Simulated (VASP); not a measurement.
Output of a VASP run:

OSZICAR:
```
       N       E                     dE             d eps       ncg     rms          rms(c)
DAV:   1     0.112189037206E+04    0.11219E+04   -0.42149E+04  7544   0.138E+03
DAV:   2     0.147840638153E+02   -0.11071E+04   -0.10588E+04  7920   0.498E+02
DAV:   3    -0.921715475134E+02   -0.10696E+03   -0.10551E+03  8088   0.160E+02
DAV:   4    -0.950127184955E+02   -0.28412E+01   -0.27088E+01  9040   0.248E+01
DAV:   5    -0.950592188985E+02   -0.46500E-01   -0.46325E-01  8312   0.319E+00    0.543E+01
DAV:   6    -0.778991249175E+02    0.17160E+02   -0.14938E+02  8752   0.690E+01    0.222E+01
DAV:   7    -0.782545470528E+02   -0.35542E+00   -0.18176E+01  8912   0.278E+01    0.181E+01
DAV:   8    -0.788331403384E+02   -0.57859E+00   -0.17080E+00  8688   0.772E+00    0.785E+00
DAV:   9    -0.790864681512E+02   -0.25333E+00   -0.67065E-01  8496   0.496E+00    0.233E+00
DAV:  10    -0.791449284541E+02   -0.58460E-01   -0.85306E-02  8440   0.208E+00    0.121E+00
DAV:  11    -0.791717876510E+02   -0.26859E-01   -0.15551E-02  8176   0.707E-01    0.530E-01
DAV:  12    -0.791809403512E+02   -0.91527E-02   -0.97661E-03  8768   0.505E-01    0.267E-01
DAV:  13    -0.791816337645E+02   -0.69341E-03   -0.10436E-03  7952   0.204E-01    0.835E-02
DAV:  14    -0.791816759793E+02   -0.42215E-04   -0.72868E-05  8632   0.471E-02    0.430E-02
DAV:  15    -0.791816849016E+02   -0.89223E-05   -0.18313E-05  8072   0.216E-02    0.186E-02
DAV:  16    -0.791816912407E+02   -0.63391E-05   -0.44468E-06  6872   0.154E-02    0.946E-03
DAV:  17    -0.791816920409E+02   -0.80024E-06   -0.14792E-06  5272   0.784E-03
   1 F= -.79181692E+02 E0= -.79176796E+02  d E =-.979270E-02  mag=     8.0000
```

File OUTCAR:
```
------------------------ aborting loop because EDIFF is reached ----------------------------------------
  FORCE on cell =-STRESS in cart. coord.  units (eV):
  Direction    XX          YY          ZZ          XY          YZ          ZX
  --------------------------------------------------------------------------------------
  Total        9.0966321      9.0966315      8.1305739      0.0000000     -0.0000000     -0.0000000
  in kB      152.8266887    152.8266785    136.5965625      0.0000000     -0.0000000     -0.0000000
  external PRESSURE =     147.4166433 kB  Pullay stress =       0.0000000 kB
  volume of cell :       95.37
      direct lattice vectors                 reciprocal lattice vectors
     2.473237000  1.427924000  4.500595000     0.202164208  0.116719564  0.074064281
    -2.473237000  1.427924000  4.500595000    -0.202164208  0.116719564  0.074064281
     0.000000000 -2.855848000  4.500595000     0.000000000 -0.233439128  0.074064281
  FREE ENERGIE OF THE ION-ELECTRON SYSTEM (eV)
  ---------------------------------------------------
  free  energy   TOTEN  =       -79.1816920409 eV

  energy  without entropy=      -79.1718993363  energy(sigma->0) =      -79.17679569

 total charge

# of ion       s       p       d       tot
------------------------------------------
    1        2.251   6.279   2.992  11.522
    2        2.251   6.279   2.992  11.522
    3        2.251   6.279   2.992  11.522
    4        2.251   6.279   2.992  11.522
    5        1.607   3.600   0.000   5.208
    6        1.607   3.600   0.000   5.208
    7        1.607   3.600   0.000   5.208
    8        1.607   3.600   0.000   5.208
    9        1.607   3.600   0.000   5.208
   10        1.607   3.600   0.000   5.208
--------------------------------------------------
tot         18.650  46.717  11.968  77.335

 magnetization (x)

# of ion       s       p       d       tot
------------------------------------------
    1        0.019   0.019   1.881   1.919
    2        0.019   0.019   1.881   1.919
    3        0.019   0.019   1.881   1.919
    4        0.019   0.019   1.881   1.919
    5       -0.003  -0.014   0.000  -0.016
    6       -0.003  -0.014   0.000  -0.016
    7       -0.003  -0.014   0.000  -0.016
    8       -0.003  -0.014   0.000  -0.016
    9       -0.003  -0.014   0.000  -0.016
   10       -0.003  -0.014   0.000  -0.016
--------------------------------------------------
tot          0.061  -0.006   7.524   7.579
```
(Selected blocks of OUTCAR.)

**POSCAR**
```
V2O3
1
    2.4732370000     1.4279240000     4.5005950000
   -2.4732370000     1.4279240000     4.5005950000
    0.0000000000    -2.8558480000     4.5005950000
V O
4 6
Direct
  0.3521600000   0.3521600000   0.3521600000
  0.1478400000   0.1478400000   0.1478400000
  0.6478400000   0.6478400000   0.6478400000
  0.8521600000   0.8521600000   0.8521600000
  0.5561000000   0.9439000000   0.2500000000
  0.2500000000   0.5561000000   0.9439000000
  0.9439000000   0.2500000000   0.5561000000
  0.4439000000   0.0561000000   0.7500000000
  0.7500000000   0.4439000000   0.0561000000
  0.0561000000   0.7500000000   0.4439000000
```

Q: Write an INCAR and KPOINTS that could have produced this output.

A: One answer among several that fit: the input of the run itself, PBE GGA + U (Dudarev), plane waves, VASP's PBE PAW potentials (set 64).

### KPOINTS
```
Automatic mesh
0
Gamma
6 6 6
0 0 0
```

INCAR:
```
SYSTEM = V2O3
PREC = Accurate; ENCUT = 360; LREAL = .FALSE.
LASPH = .TRUE.
EDIFF = 1E-6; NELM = 100; ALGO = Normal
LMAXMIX = 4
ISMEAR = -1; SIGMA = 0.1
GGA = PE
MAGMOM = 2.0 2.0 2.0 2.0 0.0 0.0 0.0 0.0 0.0 0.0
ISPIN = 2
LDAUL = 2 -1
LDAUU = 3.25 0
LDAUJ = 0 0
LDAU = .TRUE.; LDAUTYPE = 2
ISIF = 2
LWAVE = .FALSE.; LCHARG = .FALSE.; LORBIT = 11
```

POTCAR, in this order: V_sv O (PBE.64 set). Program: vasp_std.

At this cut-off the stress carries a Pulay error, which pulls relaxed volumes low. The moments were started parallel, and other spin orders were not tried in this run.

The structure was generated: V2O3 was put into an ordered model structure, which need not be its known phase. The cell was not relaxed at this level. The run is one of a series of settings (ENCUT = 360 against the base run), some of them coarse on purpose. A gapless solution with U can be a metastable orbital state.
